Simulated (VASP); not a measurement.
# Ge4Br in VASP: work function with PBE

Aim: the work function of Ge4Br with PBE.

All numbers are computed with VASP 6.6.1; they aren't measurements. Logs are shortened: lines on timing, memory, paths and dates and some standing lists are left out, and cuts for length are marked.

### 1 Starting point

The cell holds a slab with vacuum, 10 atoms: a = 4.016 Å, b = 4.016 Å, c = 29.338 Å, α = 90.00°, β = 90.00°, γ = 120.00°.

The cell was built by a generator and needn't be a form met in nature.

### 2 Work function, PBE

INCAR reads:

```
  PREC = Accurate
  ENCUT = 520
  EDIFF = 1E-6
  ISMEAR = 0
  SIGMA = 0.03
  LREAL = F
  LASPH = T
  NELM = 60
  ALGO = Normal
  ISIF = 2
  LWAVE = F
  LCHARG = T
  LDIPOL = T
  IDIPOL = 3
  DIPOL = 0.5 0.5 0.500
  GGA = PE
  LVHAR = T
  LVACPOTAV = T
  KPAR = 4
```

KPOINTS reads:

```
Automatic mesh
0
Gamma
  7 7 1
```

POSCAR reads:

```
Ge4Br                                   
1.0
    4.0163665000      0.0000000000      0.0000000000
   -2.0081833000      3.4782754000      0.0000000000
    0.0000000000      0.0000000000     29.3379000000
  Ge              Br            
     8     2
Direct
     1.0000000000000000    1.0000000000000000    0.3161960483349489
     0.6666669999999968    0.3333330000000032    0.3438500140463709
     0.6666669999999968    0.3333330000000032    0.4286555790403710
     0.3333330000000032    0.6666669999999968    0.4576207654003215
     0.3333330000000032    0.6666669999999968    0.5423792345996784
     0.0000000000000000    0.0000000000000000    0.5713444209596289
     1.0000000000000000    1.0000000000000000    0.6561499859536288
     0.6666669999999968    0.3333330000000032    0.6838039516650510
     0.6666669999999968    0.3333330000000032    0.7633165762577049
     1.0000000000000000    0.0000000000000000    0.2366834237422950
```

Potentials or basis: VASP PAW PBE potentials, release 64 (Ge_d, Br).

On the command line:

```console
> cat potpaw_PBE.64/Ge_d/POTCAR potpaw_PBE.64/Br/POTCAR > POTCAR
> mpirun -np 4 vasp_std > vasp.out
```

OUTCAR:

```text
PREC = Accurate
   ENCUT = 520
   EDIFF = 1E-6
   ISMEAR = 0
   LREAL = F
   LASPH = T
   NELM = 60
   ISIF = 2
   GGA = PE

 ion  position               nearest neighbor table
   1  0.000  0.000  0.316-  10 2.33   2 2.46   2 2.46   2 2.46
   2  0.667  0.333  0.344-   1 2.46   1 2.46   1 2.46   3 2.49
   3  0.667  0.333  0.429-   4 2.47   4 2.47   4 2.47   2 2.49
   4  0.333  0.667  0.458-   3 2.47   3 2.47   3 2.47   5 2.49
   5  0.333  0.667  0.542-   6 2.47   6 2.47   6 2.47   4 2.49
   6  0.000  0.000  0.571-   5 2.47   5 2.47   5 2.47   7 2.49
   7  0.000  0.000  0.656-   8 2.46   8 2.46   8 2.46   6 2.49
   8  0.667  0.333  0.684-   9 2.33   7 2.46   7 2.46   7 2.46
   9  0.667  0.333  0.763-   8 2.33
  10  0.000  0.000  0.237-   1 2.33

  LATTYP: Found a hexagonal cell.
 ALAT       =     4.0163665000
 C/A-ratio  =     7.3045873677

  Lattice vectors:

 A1 = (   4.0163665000,   0.0000000000,   0.0000000000)
 A2 = (  -2.0081833000,   3.4782754000,   0.0000000000)
 A3 = (   0.0000000000,   0.0000000000,  29.3379000000)

Analysis of symmetry for initial positions (statically):
=====================================================================
 Subroutine PRICEL returns:
 Original cell was already a primitive cell.

 Routine SETGRP: Setting up the symmetry group for a
 hexagonal supercell.

 Subroutine GETGRP returns: Found 12 space group operations
 (whereof  6 operations were pure point group operations)
 out of a pool of 24 trial point group operations.

The static configuration has the point symmetry C_3v.
 The point group associated with its full space group is D_3d.

Analysis of symmetry for dynamics (positions and initial velocities):
=====================================================================
 Subroutine PRICEL returns:
 Original cell was already a primitive cell.

 Routine SETGRP: Setting up the symmetry group for a
 hexagonal supercell.

 Subroutine GETGRP returns: Found 12 space group operations
 (whereof  6 operations were pure point group operations)
 out of a pool of 24 trial point group operations.

The dynamic configuration has the point symmetry C_3v.
 The point group associated with its full space group is D_3d.

 Subroutine INISYM returns: Found 12 space group operations
 (whereof  6 operations are pure point group operations),
 and found     1 'primitive' translations

----------------------------------------------------------------------------------------

                                     Primitive cell

  volume of cell :     409.8513

  direct lattice vectors                    reciprocal lattice vectors
     4.016366500  0.000000000  0.000000000     0.248981262  0.143749403  0.000000000
    -2.008183300  3.478275400  0.000000000     0.000000000  0.287498799  0.000000000
     0.000000000  0.000000000 29.337900000     0.000000000  0.000000000  0.034085603

  length of vectors
     4.016366500  4.016366508 29.337900000     0.287498800  0.287498799  0.034085603

  position of ions in fractional coordinates (direct lattice)
     0.000000000  0.000000000  0.316196048
     0.666667000  0.333333000  0.343850014
     0.666667000  0.333333000  0.428655579
     0.333333000  0.666667000  0.457620765
     0.333333000  0.666667000  0.542379235
     0.000000000  0.000000000  0.571344421
     0.000000000  0.000000000  0.656149986
     0.666667000  0.333333000  0.683803952
     0.666667000  0.333333000  0.763316576
     0.000000000  0.000000000  0.236683424

  ion indices of the primitive-cell ions
   primitive index   ion index
                 1           1
                 2           2
                 3           3
                 4           4
                 5           5
                 6           6
                 7           7
                 8           8
                 9           9
                10          10

----------------------------------------------------------------------------------------

 KPOINTS: Automatic mesh

Automatic generation of k-mesh.
 Grid dimensions read from file:
 generate k-points for:    7    7    1

 Generating k-lattice:

  Cartesian coordinates                     Fractional coordinates (reciprocal lattice)
     0.035568752  0.020535629  0.000000000     0.142857143  0.000000000  0.000000000
     0.000000000  0.041071257  0.000000000     0.000000000  0.142857143  0.000000000
     0.000000000  0.000000000  0.034085603     0.000000000  0.000000000  1.000000000

  Length of vectors
     0.041071257  0.041071257  0.034085603

  Shift w.r.t. Gamma in fractional coordinates (k-lattice)
     0.000000000  0.000000000  0.000000000

 Subroutine IBZKPT returns following result:
 ===========================================

 Found      8 irreducible k-points:

 Following reciprocal coordinates:
            Coordinates               Weight
  0.000000  0.000000  0.000000      1.000000
  0.142857  0.000000  0.000000      6.000000
  0.285714  0.000000  0.000000      6.000000
  0.428571  0.000000  0.000000      6.000000
  0.142857  0.142857  0.000000      6.000000
  0.285714  0.142857  0.000000     12.000000
  0.428571  0.142857  0.000000      6.000000
  0.285714  0.285714  0.000000      6.000000
   k-points           NKPTS =      8   k-points in BZ     NKDIM =      8   number of bands    NBANDS=     75
   number of dos      NEDOS =    301   number of ions     NIONS =     10
   total plane-waves  NPLWV = 201600
   dimension x,y,z NGX =    30 NGY =   30 NGZ =  224
   dimension x,y,z NGXF=    60 NGYF=   60 NGZF=  448
   ions per type =               8   2
   NGX,Y,Z   is equivalent  to a cutoff of  12.42, 12.42, 12.69 a.u.
   NGXF,Y,Z  is equivalent  to a cutoff of  24.84, 24.84, 25.39 a.u.
 SYSTEM =  unknown system
   PREC   = accura    normal or accurate (medium, high low for compatibility)
   ISTART =      0    job   : 0-new  1-cont  2-samecut
   ICHARG =      2    charge: 1-file 2-atom 10-const
   ISPIN  =      1    spin polarized calculation?
   LNONCOLLINEAR =      F non collinear calculations
   LSORBIT =      F    spin-orbit coupling
   LASPH  =      T    aspherical Exc in radial PAW
   ENCUT  =  520.0 eV  38.22 Ry    6.18 a.u.   7.47  7.47 54.55*2*pi/ulx,y,z
   NELM   =     60;   NELMIN=  2; NELMDL= -5     # of ELM steps
   EDIFF  = 0.1E-05   stopping-criterion for ELM
   LREAL  =      F    real-space projection
   EDIFFG = 0.1E-04   stopping-criterion for IOM
   NSW    =      0    number of steps for IOM
   IBRION =     -1    ionic relax: 0-MD 1-quasi-New 2-CG
   NFREE  =      0    steps in history (QN), initial steepest desc. (CG)
   ISIF   =      2    stress and relaxation
   ISYM   =      2    0-nonsym 1-usesym 2-fastsym
   POTIM  = 0.5000    time-step for ionic-motion
   TEBEG  =    0.0;   TEEND  =   0.0 temperature during run
   PSTRESS=    0.0 pullay stress
   NELECT =     126.0000    total number of electrons
   NUPDOWN=      -1.0000    fix difference up-down
   EMIN   =  10.00;   EMAX   =-10.00  energy-range for DOS
   EFERMI =   0.00;   METHOD = LEGACY
   ISMEAR =     0;   SIGMA  =   0.03  broadening in eV -4-tet -1-fermi 0-gaus
   EFERMI_NEDOS =   21; number of points for ismear=-14 and -15
   IALGO  =     38    algorithm
   IMIX   =      4    mixing-type and parameters
     AMIX     =   0.40;   BMIX     =  1.00
     AMIX_MAG =   1.60;   BMIX_MAG =  1.00
  volume/ion in A,a.u.               =      40.99       276.58
  Fermi-wavevector in a.u.,A,eV,Ry     =   1.104900  2.087958 16.610042  1.220804
  Thomas-Fermi vector in A             =   2.241379
   LORBIT       =      0    0 simple, 1 ext, 2 COOP (PROOUT), +10 PAW based schemes
   GGA     = PE    functional components
   LHFCALC =     F    Hartree Fock is set to
   AEXX    =    0.0000 exact exchange contribution
   IVDW    =     0    specifies the selected vdW correction
   LEPSILON=     F    determine dielectric tensor
   LRPA    =     F    only Hartree local field effects (RPA)
 non-spin polarized calculation
 Gauss-broadening in eV      SIGMA  =   0.03
  energy-cutoff  :      520.00
  volume of cell :      409.85
 maximum number of plane-waves:     11093
 NGX is ok and might be reduce to    30
   NGX = 15   NGY = 15   NGZ =109

 dipolmoment           0.000000      0.000000     -0.000000 electrons x Angstroem

 number of electron     126.0000075 magnetization

 dipolmoment           0.000000      0.000000      0.000000 electrons x Angstroem

 Free energy of the ion-electron system (eV)
  ---------------------------------------------------
  ext. energy  EPLUGINS =         0.00000000
  ---------------------------------------------------
  free energy    TOTEN  =       -40.74516852 eV

  energy without entropy =      -40.74501119  energy(sigma->0) =      -40.74508986

 E-fermi :   0.1981     XC(G=0):  -6.0558

 val. band max:        0.1544563620   @ k =   0.0000   0.0000   0.0000
 cond. band min:       0.2353137973   @ k =   0.0000   0.0000   0.0000
 fundamental gap:      0.0808574353
 Fermi energy:         0.1980915470

 k-point     1 :       0.0000    0.0000    0.0000
  band No.  band energies     occupation
      1     -24.7932      2.00000
      2     -24.7932      2.00000
      3     -24.7879      2.00000
      4     -24.7879      2.00000
      5     -24.7878      2.00000
      6     -24.7878      2.00000
[... 67 lines left out ...]
     74       3.9036      0.00000
     75       3.9408      0.00000

 k-point     2 :       0.1429    0.0000    0.0000
  band No.  band energies     occupation
      1     -24.8010      2.00000
      2     -24.8010      2.00000
      3     -24.7897      2.00000
      4     -24.7897      2.00000
      5     -24.7828      2.00000
      6     -24.7828      2.00000
[... 67 lines left out ...]
     74       4.1122      0.00000
     75       4.1517      0.00000

 k-point     3 :       0.2857    0.0000    0.0000
  band No.  band energies     occupation
      1     -24.8077      2.00000
      2     -24.8077      2.00000
      3     -24.7921      2.00000
      4     -24.7920      2.00000
      5     -24.7796      2.00000
      6     -24.7795      2.00000
[... 67 lines left out ...]
     74       5.2136      0.00000
     75       5.7441      0.00000

 k-point     4 :       0.4286    0.0000    0.0000
  band No.  band energies     occupation
      1     -24.8098      2.00000
      2     -24.8097      2.00000
      3     -24.7927      2.00000
      4     -24.7927      2.00000
      5     -24.7775      2.00000
      6     -24.7774      2.00000
[... 67 lines left out ...]
     74       5.5959      0.00000
     75       5.9274      0.00000

 k-point     5 :       0.1429    0.1429    0.0000
  band No.  band energies     occupation
      1     -24.8063      2.00000
      2     -24.8063      2.00000
      3     -24.7932      2.00000
      4     -24.7932      2.00000
      5     -24.7793      2.00000
      6     -24.7792      2.00000
[... 67 lines left out ...]
     74       4.7362      0.00000
     75       4.8526      0.00000

 k-point     6 :       0.2857    0.1429    0.0000
  band No.  band energies     occupation
      1     -24.8096      2.00000
      2     -24.8096      2.00000
      3     -24.7966      2.00000
      4     -24.7966      2.00000
      5     -24.7768      2.00000
      6     -24.7767      2.00000
[... 67 lines left out ...]
     74       5.3887      0.00000
     75       5.5862      0.00000

 k-point     7 :       0.4286    0.1429    0.0000
  band No.  band energies     occupation
      1     -24.8103      2.00000
      2     -24.8103      2.00000
      3     -24.7979      2.00000
      4     -24.7979      2.00000
      5     -24.7760      2.00000
      6     -24.7759      2.00000
[... 67 lines left out ...]
     74       5.1332      0.00000
     75       5.4939      0.00000

 k-point     8 :       0.2857    0.2857    0.0000
  band No.  band energies     occupation
      1     -24.8108      2.00000
      2     -24.8108      2.00000
      3     -24.8022      2.00000
      4     -24.8022      2.00000
      5     -24.7755      2.00000
      6     -24.7754      2.00000
[... 67 lines left out ...]
     74       5.5691      0.00000
     75       5.6655      0.00000

------------------------ aborting loop because EDIFF is reached ----------------------------------------

  FORCE on cell =-STRESS in cart. coord.  units (eV):
  Direction    XX          YY          ZZ          XY          YZ          ZX
  --------------------------------------------------------------------------------------
  -------------------------------------------------------------------------------------
  Total        4.0571258      4.0571257     -0.0254628     -0.0000001      0.0000000      0.0000000
  in kB       15.8599833     15.8599831     -0.0995384     -0.0000002      0.0000000      0.0000000
  external PRESSURE =      10.5401427 kB  Pullay stress =       0.0000000 kB

 VOLUME and BASIS-vectors are now :
 -----------------------------------------------------------------------------
  energy-cutoff  :      520.00
  volume of cell :      409.85
      direct lattice vectors                 reciprocal lattice vectors
     4.016366500  0.000000000  0.000000000     0.248981262  0.143749403  0.000000000
    -2.008183300  3.478275400  0.000000000     0.000000000  0.287498799  0.000000000
     0.000000000  0.000000000 29.337900000     0.000000000  0.000000000  0.034085603

 POSITION                                       TOTAL-FORCE (eV/Angst)
 -----------------------------------------------------------------------------------
      0.00000      0.00000      9.27653         0.000000     -0.000000     -0.002421
      2.00819      1.15942     10.08784         0.000000     -0.000000     -0.000645
      2.00819      1.15942     12.57585        -0.000000      0.000000      0.004509
     -0.00000      2.31885     13.42563        -0.000000      0.000000      0.007200
     -0.00000      2.31885     15.91227        -0.000000     -0.000000     -0.007200
      0.00000      0.00000     16.76205         0.000000     -0.000000     -0.004509
      0.00000      0.00000     19.25006        -0.000000      0.000000      0.000645
      2.00819      1.15942     20.06137        -0.000000     -0.000000      0.002421
      2.00819      1.15942     22.39411         0.000000     -0.000000      0.003392
      0.00000      0.00000      6.94379        -0.000000      0.000000     -0.003392
 -----------------------------------------------------------------------------------
    total drift:                               -0.002494      0.001440      0.001530

  FREE ENERGIE OF THE ION-ELECTRON SYSTEM (eV)
  ---------------------------------------------------
  free  energy   TOTEN  =       -40.7451685224 eV

  energy  without entropy=      -40.7450111931  energy(sigma->0) =      -40.74508986

 vacuum level on the upper side and lower side of the slab         5.524         5.524
```

It took 4.2 min on 4 MPI ranks of Intel Xeon Platinum 8175M at 2.50GHz (Skylake/Cascade Lake), shared host; peak memory 0.55 GiB.

Results:

* Free energy: -40.7452 eV
* Largest force: 0.007 eV/Å
* Band gap on the k mesh: 0.08 eV, direct
* Ionisation potential of the upper face: 5.37 eV

Forces on the atoms (eV/Å):
```
Ge   0.000  0.000 -0.002
Ge   0.000  0.000 -0.001
Ge   0.000  0.000  0.005
Ge   0.000  0.000  0.007
Ge   0.000  0.000 -0.007
Ge   0.000  0.000 -0.005
Ge   0.000  0.000  0.001
Ge   0.000  0.000  0.002
Br   0.000  0.000  0.003
Br   0.000  0.000 -0.003
```
